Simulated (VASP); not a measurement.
Level of theory: PBE GGA, VASP's PBE PAW potentials (set 64) (plane waves; VASP).

Input for VASP

**POSCAR**
```
Zn32Se31
1
   11.4825331920     0.0000000000     0.0000000000
    0.0000000000    11.4825331920     0.0000000000
   -0.0000000000    -0.0000000000    11.4825331920
Zn Se
32 31
Direct
  0.4991769060   0.9997776630   0.9997553821
  0.7499187242   0.2502127369   0.9986205095
  0.7500032979   0.9985446674   0.2502123304
  0.0004799198   0.9997617362   0.9998676737
  0.2498805468   0.2490803463   0.9998172867
  0.5003170140   0.4999142184   0.9986663032
  0.7510351359   0.7502712013   0.9998065879
  0.2499308263   0.9999194474   0.2491644157
  0.4888819731   0.2387359719   0.2389630433
  0.7616137364   0.5114538050   0.2391254572
  0.5004114974   0.9984348972   0.4999991659
  0.7611406863   0.2390919894   0.5108440075
  0.7510520648   0.9998764662   0.7502433979
  0.0003329447   0.5009955537   0.9997196040
  0.2498123597   0.7504252693   0.9998913659
  0.0015825598   0.2501718231   0.2501638538
  0.2484067498   0.4996308057   0.2500340121
  0.5005944498   0.7519143411   0.2499048958
  0.0003091791   0.9997916343   0.5008719865
  0.2483779066   0.2502519712   0.4998570923
  0.4857457852   0.5146148363   0.5137034099
  0.7499099002   0.7518942800   0.4998404875
  0.2498459691   0.9997903943   0.7503335560
  0.5004591021   0.2501241809   0.7515377323
  0.7499638901   0.4996935835   0.7515649441
  0.0003189802   0.7502671817   0.2492466475
  0.0018701243   0.4998178771   0.4999834416
  0.2497077646   0.7504731136   0.5008960829
  0.0003442777   0.2490870638   0.7503827245
  0.2497510281   0.5009373076   0.7504193801
  0.4992400727   0.7504489900   0.7504911159
  0.0004206483   0.7503453712   0.7503323849
  0.6265386569   0.1247136982   0.1247307851
  0.8753936355   0.3736337747   0.1247679903
  0.8754802771   0.1246639885   0.3734772263
  0.1251664693   0.1250822854   0.1250978336
  0.3748444821   0.3765849047   0.1247951569
  0.6236459058   0.6253279493   0.1248268065
  0.8751153966   0.8750109244   0.1251232388
  0.3747170891   0.1246525455   0.3767520228
  0.8755185191   0.6254690588   0.3770308453
  0.6235490824   0.1247525802   0.6253101692
  0.8753679144   0.3766174249   0.6253588519
  0.8750885387   0.1251177425   0.8751574459
  0.1249702160   0.6250742812   0.1251045469
  0.3750852001   0.8751898584   0.1250473190
  0.1250340753   0.3750649928   0.3750728880
  0.3743845413   0.6257624409   0.3731004198
  0.6251081261   0.8751567794   0.3750751948
  0.1249911237   0.1251490333   0.6251291363
  0.3746780225   0.3736555784   0.6254331161
  0.6266347434   0.6255029324   0.6254875247
  0.8750861452   0.8751731984   0.6250744691
  0.3750953881   0.1251240494   0.8750727798
  0.6250442422   0.3750900045   0.8750804230
  0.8750706657   0.6249962752   0.8749999989
  0.1250638556   0.8751399832   0.3749505418
  0.1251525364   0.6250336731   0.6250652290
  0.3751417353   0.8749616936   0.6250647715
  0.1250365827   0.3750091370   0.8750892805
  0.3751505100   0.6250888325   0.8752059660
  0.6252126684   0.8750823784   0.8751448604
  0.1250676347   0.8750772760   0.8750928832
```

File KPOINTS:
```
Automatic mesh
0
Gamma
1 1 1
```

INCAR:
```
SYSTEM  =  Zn32Se31
PREC  =  Normal; ENCUT  =  400; LREAL  =  Auto
LASPH  =  .True.; ISYM  =  0; NELECT  =  571.0
EDIFF  =  1E-5; NELM  =  100; NELMIN  =  4
ALGO  =  Fast; LMAXMIX  =  4
ISMEAR  =  0; SIGMA  =  0.05
GGA  =  PE
ISPIN  =  2; MAGMOM  =  63*0.0476; NUPDOWN  =  3
IBRION  =  2; NSW  =  120; ISIF  =  2
EDIFFG  =  -0.03
LWAVE  =  .False.; LCHARG  =  .False.; LORBIT  =  10
```

POTCAR, in this order: Zn Se (PBE.64 set). Program: vasp_gam.

Output of the run:

**OSZICAR**
```
       N       E                     dE             d eps       ncg     rms          rms(c)
DAV:   1     0.687665804018E+04    0.68767E+04   -0.21919E+05  1376   0.182E+03
DAV:   2     0.132854732395E+04   -0.55481E+04   -0.53872E+04  1376   0.503E+02
DAV:   3    -0.264284457674E+02   -0.13550E+04   -0.12552E+04  1504   0.201E+02
DAV:   4    -0.184992484265E+03   -0.15856E+03   -0.15568E+03  1560   0.688E+01
DAV:   5    -0.189655945402E+03   -0.46635E+01   -0.46263E+01  1536   0.109E+01    0.278E+01
RMM:   6    -0.180667840706E+03    0.89881E+01   -0.26184E+01  1376   0.108E+01    0.208E+01
RMM:   7    -0.179972495635E+03    0.69535E+00   -0.95315E+00  1376   0.554E+00    0.739E+00
RMM:   8    -0.180161661255E+03   -0.18917E+00   -0.18260E+00  1391   0.208E+00    0.307E+00
RMM:   9    -0.180083966261E+03    0.77695E-01   -0.28060E-01  1387   0.117E+00    0.127E+00
RMM:  10    -0.180069017692E+03    0.14949E-01   -0.11425E-01  1376   0.518E-01    0.358E-01
RMM:  11    -0.180069646447E+03   -0.62875E-03   -0.11625E-02  1411   0.188E-01    0.261E-01
RMM:  12    -0.180070621523E+03   -0.97508E-03   -0.52247E-03  1382   0.120E-01    0.217E-01
RMM:  13    -0.180070398801E+03    0.22272E-03   -0.15418E-03  1379   0.851E-02    0.527E-02
RMM:  14    -0.180070463000E+03   -0.64199E-04   -0.74247E-04  1377   0.333E-02    0.491E-02
RMM:  15    -0.180070437580E+03    0.25420E-04   -0.97975E-05  1066   0.155E-02    0.277E-02
RMM:  16    -0.180070431866E+03    0.57142E-05   -0.29155E-05   917   0.669E-03
   1 F= -.18007043E+03 E0= -.18005127E+03  d E =-.180070E+03  mag=     3.0000
       N       E                     dE             d eps       ncg     rms          rms(c)
DAV:   1    -0.180070726601E+03   -0.28902E-03   -0.84154E-02  1472   0.487E-01    0.457E-02
RMM:   2    -0.180070782964E+03   -0.56363E-04   -0.61400E-04  1378   0.463E-02    0.174E-02
RMM:   3    -0.180070790143E+03   -0.71792E-05   -0.86100E-05  1266   0.180E-02    0.102E-02
RMM:   4    -0.180070791033E+03   -0.89064E-06   -0.16130E-05   826   0.861E-03
   2 F= -.18007079E+03 E0= -.18005164E+03  d E =-.359168E-03  mag=     3.0000
       N       E                     dE             d eps       ncg     rms          rms(c)
DAV:   1    -0.180070897388E+03   -0.10724E-03   -0.24728E-01  1392   0.834E-01    0.781E-02
RMM:   2    -0.180071052632E+03   -0.15524E-03   -0.17055E-03  1377   0.787E-02    0.307E-02
RMM:   3    -0.180071071771E+03   -0.19139E-04   -0.23630E-04  1384   0.302E-02    0.182E-02
RMM:   4    -0.180071074006E+03   -0.22348E-05   -0.43244E-05  1017   0.143E-02
   3 F= -.18007107E+03 E0= -.18005193E+03  d E =-.642140E-03  mag=     3.0000
       N       E                     dE             d eps       ncg     rms          rms(c)
DAV:   1    -0.180071371947E+03   -0.30018E-03   -0.16153E-01  1464   0.554E-01    0.360E-02
RMM:   2    -0.180071433071E+03   -0.61124E-04   -0.61389E-04  1377   0.466E-02    0.202E-02
RMM:   3    -0.180071440784E+03   -0.77135E-05   -0.88728E-05  1139   0.172E-02    0.120E-02
RMM:   4    -0.180071441898E+03   -0.11141E-05   -0.15492E-05   836   0.807E-03
   4 F= -.18007144E+03 E0= -.18005232E+03  d E =-.367893E-03  mag=     3.0000
       N       E                     dE             d eps       ncg     rms          rms(c)
DAV:   1    -0.180071732820E+03   -0.29204E-03   -0.14533E+00  1440   0.165E+00    0.104E-01
RMM:   2    -0.180072269403E+03   -0.53658E-03   -0.54425E-03  1378   0.134E-01    0.557E-02
RMM:   3    -0.180072337113E+03   -0.67710E-04   -0.76804E-04  1387   0.501E-02    0.343E-02
RMM:   4    -0.180072346012E+03   -0.88992E-05   -0.13329E-04  1217   0.223E-02    0.315E-02
RMM:   5    -0.180072346846E+03   -0.83396E-06   -0.39121E-05   993   0.123E-02
   5 F= -.18007235E+03 E0= -.18005328E+03  d E =-.127284E-02  mag=     3.0000
       N       E                     dE             d eps       ncg     rms          rms(c)
DAV:   1    -0.180070141209E+03    0.22048E-02   -0.58365E+00  1416   0.328E+00    0.209E-01
RMM:   2    -0.180072418809E+03   -0.22776E-02   -0.23115E-02  1378   0.274E-01    0.105E-01
RMM:   3    -0.180072701300E+03   -0.28249E-03   -0.31044E-03  1387   0.100E-01    0.676E-02
RMM:   4    -0.180072736628E+03   -0.35328E-04   -0.52504E-04  1413   0.448E-02    0.613E-02
RMM:   5    -0.180072738797E+03   -0.21688E-05   -0.14779E-04  1217   0.229E-02    0.130E-02
RMM:   6    -0.180072741991E+03   -0.31946E-05   -0.23756E-05   884   0.896E-03
   6 F= -.18007274E+03 E0= -.18005381E+03  d E =-.166799E-02  mag=     3.0000
       N       E                     dE             d eps       ncg     rms          rms(c)
DAV:   1    -0.180072361137E+03    0.37766E-03   -0.11805E+00  1416   0.145E+00    0.902E-02
RMM:   2    -0.180072788133E+03   -0.42700E-03   -0.43850E-03  1378   0.119E-01    0.500E-02
RMM:   3    -0.180072836040E+03   -0.47907E-04   -0.59941E-04  1383   0.435E-02    0.311E-02
RMM:   4    -0.180072841289E+03   -0.52484E-05   -0.98233E-05  1164   0.189E-02
   7 F= -.18007284E+03 E0= -.18005385E+03  d E =-.176728E-02  mag=     3.0000
       N       E                     dE             d eps       ncg     rms          rms(c)
DAV:   1    -0.180072739520E+03    0.96520E-04   -0.27281E-01  1424   0.701E-01    0.436E-02
RMM:   2    -0.180072842582E+03   -0.10306E-03   -0.10399E-03  1378   0.579E-02    0.207E-02
RMM:   3    -0.180072854772E+03   -0.12190E-04   -0.13832E-04  1210   0.214E-02    0.145E-02
RMM:   4    -0.180072856039E+03   -0.12674E-05   -0.22746E-05   851   0.948E-03
   8 F= -.18007286E+03 E0= -.18005390E+03  d E =-.178203E-02  mag=     3.0000
       N       E                     dE             d eps       ncg     rms          rms(c)
DAV:   1    -0.180072849333E+03    0.54388E-05   -0.30860E-02  1472   0.235E-01    0.145E-02
RMM:   2    -0.180072861310E+03   -0.11977E-04   -0.12083E-04  1175   0.195E-02    0.662E-03
RMM:   3    -0.180072862556E+03   -0.12469E-05   -0.15851E-05   767   0.724E-03    0.526E-03
RMM:   4    -0.180072862640E+03   -0.83761E-07   -0.24828E-06   707   0.337E-03
   9 F= -.18007286E+03 E0= -.18005389E+03  d E =-.178863E-02  mag=     3.0000
       N       E                     dE             d eps       ncg     rms          rms(c)
DAV:   1    -0.180073047069E+03   -0.18451E-03   -0.96512E-02  1416   0.396E-01    0.207E-02
RMM:   2    -0.180073075951E+03   -0.28882E-04   -0.27848E-04  1305   0.292E-02    0.128E-02
RMM:   3    -0.180073079519E+03   -0.35686E-05   -0.38757E-05   890   0.105E-02    0.716E-03
RMM:   4    -0.180073080070E+03   -0.55102E-06   -0.65263E-06   767   0.492E-03
  10 F= -.18007308E+03 E0= -.18005413E+03  d E =-.217430E-03  mag=     3.0000
       N       E                     dE             d eps       ncg     rms          rms(c)
DAV:   1    -0.180073262922E+03   -0.18340E-03   -0.87076E-01  1416   0.119E+00    0.626E-02
RMM:   2    -0.180073524891E+03   -0.26197E-03   -0.25387E-03  1377   0.882E-02    0.390E-02
RMM:   3    -0.180073556772E+03   -0.31881E-04   -0.34982E-04  1351   0.314E-02    0.213E-02
RMM:   4    -0.180073561843E+03   -0.50706E-05   -0.61494E-05   960   0.138E-02
  11 F= -.18007356E+03 E0= -.18005470E+03  d E =-.699202E-03  mag=     3.0000
```

File OUTCAR:
```
------------------------ aborting loop because EDIFF is reached ----------------------------------------
  FORCE on cell =-STRESS in cart. coord.  units (eV):
  Direction    XX          YY          ZZ          XY          YZ          ZX
  --------------------------------------------------------------------------------------
  Total       15.9389707     15.9462974     15.9342401     -0.2970404      0.4649143     -0.4430920
  in kB       16.8677722     16.8755258     16.8627659     -0.3143497      0.4920060     -0.4689120
  external PRESSURE =      16.8686880 kB  Pullay stress =       0.0000000 kB
  volume of cell :     1513.96
      direct lattice vectors                 reciprocal lattice vectors
    11.482533192  0.000000000  0.000000000     0.087088797  0.000000000  0.000000000
     0.000000000 11.482533192  0.000000000     0.000000000  0.087088797  0.000000000
     0.000000000  0.000000000 11.482533192     0.000000000  0.000000000  0.087088797
  FREE ENERGIE OF THE ION-ELECTRON SYSTEM (eV)
  ---------------------------------------------------
  free  energy   TOTEN  =      -180.0735618426 eV

  energy  without entropy=     -180.0358355540  energy(sigma->0) =     -180.05469870

 total charge

# of ion       s       p       d       tot
------------------------------------------
    1        0.529   0.420   9.782  10.731
    2        0.539   0.423   9.782  10.743
    3        0.538   0.422   9.782  10.742
    4        0.532   0.417   9.782  10.731
    5        0.531   0.419   9.782  10.732
    6        0.536   0.423   9.782  10.742
    7        0.531   0.419   9.782  10.732
    8        0.531   0.419   9.782  10.732
    9        0.567   0.376   9.772  10.715
   10        0.567   0.377   9.772  10.716
   11        0.536   0.423   9.782  10.741
   12        0.567   0.376   9.772  10.715
   13        0.531   0.419   9.782  10.732
   14        0.529   0.420   9.782  10.732
   15        0.534   0.416   9.782  10.732
   16        0.538   0.422   9.782  10.742
   17        0.539   0.422   9.782  10.742
   18        0.539   0.421   9.782  10.742
   19        0.529   0.420   9.782  10.731
   20        0.539   0.422   9.782  10.743
   21        0.566   0.392   9.774  10.732
   22        0.539   0.421   9.782  10.742
   23        0.534   0.417   9.782  10.732
   24        0.539   0.422   9.782  10.743
   25        0.539   0.422   9.782  10.743
   26        0.531   0.419   9.782  10.732
   27        0.536   0.423   9.782  10.741
   28        0.532   0.419   9.782  10.732
   29        0.531   0.419   9.782  10.732
   30        0.531   0.420   9.782  10.733
   31        0.531   0.420   9.782  10.733
   32        0.534   0.416   9.782  10.731
   33        1.444   2.412   0.029   3.885
   34        1.444   2.412   0.029   3.885
   35        1.444   2.411   0.029   3.885
   36        1.442   2.417   0.027   3.887
   37        1.444   2.412   0.029   3.884
   38        1.444   2.412   0.029   3.884
   39        1.442   2.418   0.027   3.887
   40        1.444   2.412   0.029   3.885
   41        1.444   2.411   0.029   3.884
   42        1.444   2.411   0.029   3.884
   43        1.444   2.412   0.029   3.884
   44        1.442   2.418   0.027   3.887
   45        1.442   2.418   0.027   3.887
   46        1.442   2.417   0.027   3.886
   47        1.442   2.422   0.028   3.892
   48        1.444   2.414   0.029   3.887
   49        1.442   2.422   0.028   3.892
   50        1.442   2.418   0.027   3.887
   51        1.444   2.414   0.029   3.887
   52        1.444   2.414   0.029   3.887
   53        1.442   2.417   0.027   3.886
   54        1.442   2.418   0.027   3.887
   55        1.442   2.423   0.028   3.893
   56        1.442   2.417   0.027   3.887
   57        1.441   2.412   0.028   3.880
   58        1.442   2.417   0.027   3.886
   59        1.442   2.418   0.027   3.887
   60        1.441   2.411   0.028   3.880
   61        1.442   2.418   0.027   3.887
   62        1.441   2.411   0.028   3.880
   63        1.441   2.418   0.027   3.887
--------------------------------------------------
tot         61.942  88.161 313.856 463.959

 magnetization (x)

# of ion       s       p       d       tot
------------------------------------------
    1        0.017   0.004   0.000   0.020
    2        0.027   0.003  -0.000   0.029
    3        0.026   0.003  -0.000   0.029
    4        0.020   0.002  -0.000   0.021
    5        0.019   0.003   0.000   0.023
    6        0.023   0.003  -0.000   0.026
    7        0.019   0.003   0.000   0.023
    8        0.019   0.003   0.000   0.023
    9        0.042   0.029  -0.001   0.069
   10        0.041   0.029  -0.001   0.068
   11        0.023   0.003  -0.000   0.026
   12        0.042   0.029  -0.001   0.070
   13        0.019   0.003   0.000   0.023
   14        0.017   0.004   0.000   0.020
   15        0.023   0.002  -0.001   0.025
   16        0.026   0.003  -0.000   0.029
   17        0.027   0.003  -0.000   0.029
   18        0.027   0.003  -0.000   0.029
...
```
(Selected blocks of OUTCAR.)

**CONTCAR**
```
Zn32Se31
   1.00000000000000
    11.4825331920000000    0.0000000000000000    0.0000000000000000
     0.0000000000000000   11.4825331920000000    0.0000000000000000
     0.0000000000000000    0.0000000000000000   11.4825331920000000
  Zn              Se
    32    31
Direct
     0.4997543136509202    0.9999939069576017    0.9998057958745848
     0.7500414836117310    0.2500329097887814    0.9985818747880035
     0.7500423960740246    0.9985305089626109    0.2501222489399249
     0.0002893847541993    0.9998962272816762    0.9998374573183417
     0.2501901663559776    0.2495200391970653    0.9998582013837082
     0.5002450808171799    0.4998052223910080    0.9983939000569725
     0.7505490543362225    0.7500847291755876    0.9999661033529280
     0.2500282519026289    0.9998695955380932    0.2494997635758114
     0.4894878825973505    0.2389260998256442    0.2389393444624400
     0.7615339111090742    0.5109187590848744    0.2384710097000099
     0.5001217084589710    0.9986372939354071    0.4998201032801546
     0.7612340928216652    0.2391829481587332    0.5106956034258765
     0.7506261584422008    0.0000435355402047    0.7501308411460078
     0.0003168810360554    0.5003662918911832    0.9999604561702926
     0.2500802852967187    0.7501056808448225    0.9997774486827641
     0.0015946418330206    0.2500561989546402    0.2501753451744893
     0.2483107621992011    0.4995636793246038    0.2499848569453120
     0.5006040993939305    0.7517107067559529    0.2501346615359114
     0.0003916347528913    0.0000029952303502    0.5006212566360420
     0.2485024463399651    0.2498581555711297    0.4994544585546443
     0.4828604595294920    0.5174424999594853    0.5177526749608928
     0.7502855579054781    0.7517367328226255    0.4994253748507475
     0.2500666887930578    0.9999066831602220    0.7501594781286272
     0.5007684072983540    0.2499036852070240    0.7518909364006342
     0.7502332979776389    0.4994566940422064    0.7519391748615768
     0.0004329530076747    0.7503248335466088    0.2492456618348833
     0.0015162516619666    0.4999618604895867    0.4997965495425124
     0.2497545124162286    0.7506193578558275    0.5005617144325026
     0.0003262608097254    0.2493720484084716    0.7501323735226461
     0.2497694520906706    0.5003934060630535    0.7503492517447895
     0.4995464939614703    0.7504516207452137    0.7504888198781593
     0.0003589848761402    0.7502631958408262    0.7502737267596263
     0.6267010408369098    0.1247412728285964    0.1246552953121196
     0.8754668836463788    0.3733053632057582    0.1246335518799475
     0.8754377142215860    0.1247318895162849    0.3733912272007411
     0.1253129567628792    0.1251693005725326    0.1250537381830091
     0.3750071291235973    0.3766696104268814    0.1248559854992747
     0.6233412046612153    0.6250933835668824    0.1248376274712034
     0.8749890166475934    0.8748800750208741    0.1250453896758475
     0.3749573109132886    0.1248957706996671    0.3765003036655848
     0.8753780370029771    0.6252107551995010    0.3763625503940944
     0.6234789668880796    0.1249645695950412    0.6250270641078801
     0.8753451480892852    0.3768027330269025    0.6252393373996638
     0.8749866192291809    0.1251751671070626    0.8747858826912288
     0.1248863415165187    0.6249425681962826    0.1250503219200263
     0.3753045523393728    0.8752580585882445    0.1250636517189556
     0.1250021653698865    0.3750364007776541    0.3751111543096363
     0.3745385067438792    0.6254681567934682    0.3732759302151651
     0.6250800145792822    0.8752086864174777    0.3751034627484101
     0.1249475866054200    0.1252248908596091    0.6249632693858035
     0.3746191397101109    0.3730312305955827    0.6255869873463632
     0.6271761943427051    0.6256114946141756    0.6256818533993033
     0.8750083620449920    0.8753491600459588    0.6249573921371375
     0.3752174277717022    0.1251823308794814    0.8752498120895068
     0.6251124095839249    0.3750072410529986    0.8751524247981627
     0.8750471067288289    0.6248957573278597    0.8753773732306814
     0.1249723019837747    0.8751435659840850    0.3749293602419589
     0.1252810640902601    0.6248708864474577    0.6249151018663827
     0.3752330967888752    0.8748912168608216    0.6249282159508148
     0.1250220172407959    0.3749374651280805    0.8750669451916009
     0.3752684004343527    0.6248368572552898    0.8747636970585342
     0.6251614563536998    0.8750984022837544    0.8750828289988057
     0.1251258723368284    0.8751376367745951    0.8750857959903016
```

File OUTCAR:
```
 val. band max:        2.8082407531   @ k =   0.0000   0.0000   0.0000

 cond. band min:       2.0969240157   @ k =   0.0000   0.0000   0.0000


 Fermi energy:         3.5693529110

 spin component 1

 k-point     1 :       0.0000    0.0000    0.0000
  band No.  band energies     occupation
      1     -11.8513      1.00000
      2     -11.4567      1.00000
      3     -11.4409      1.00000
      4     -11.4380      1.00000
      5     -11.4168      1.00000
      6     -11.4151      1.00000
      7     -11.3394      1.00000
      8     -11.2268      1.00000
      9     -11.2261      1.00000
     10     -11.2258      1.00000
     11     -11.1795      1.00000
     12     -11.1768      1.00000
     13     -11.1682      1.00000
     14     -11.1452      1.00000
     15     -11.1428      1.00000
     16     -11.1388      1.00000
     17     -11.1358      1.00000
     18     -11.1328      1.00000
     19     -11.0896      1.00000
     20     -11.0833      1.00000
     21     -11.0814      1.00000
     22     -11.0811      1.00000
     23     -10.9857      1.00000
     24     -10.9335      1.00000
     25     -10.9327      1.00000
     26     -10.8774      1.00000
     27     -10.8739      1.00000
     28     -10.8708      1.00000
     29     -10.8362      1.00000
     30     -10.8344      1.00000
     31     -10.8268      1.00000
     32      -5.3698      1.00000
     33      -5.3693      1.00000
     34      -5.3504      1.00000
     35      -5.2878      1.00000
     36      -5.2873      1.00000
     37      -5.2818      1.00000
     38      -5.2766      1.00000
     39      -5.2746      1.00000
     40      -5.2666      1.00000
     41      -5.2588      1.00000
     42      -5.2549      1.00000
     43      -5.2431      1.00000
     44      -5.2384      1.00000
     45      -5.2364      1.00000
     46      -5.2145      1.00000
     47      -5.2102      1.00000
     48      -5.2098      1.00000
     49      -5.2040      1.00000
...
```

The cell is charged, with a uniform compensating background. The supercell is sampled at Γ alone, which is coarse: total energies, pressure and levels can be off, energies of defects by several tenths of an eV.

The cell is a supercell with a defect, built from ZnSe (zinc blende): vac_Se, charge -1. The total moment was held at 3 μB (NUPDOWN = 3), which forces an excited high-spin state, not the ground state: an empty spin-down level at 2.10 eV lies below a filled spin-up level at 2.81 eV. The printed "val. band max" and "cond. band min" are these two levels, not the edges of a gap.
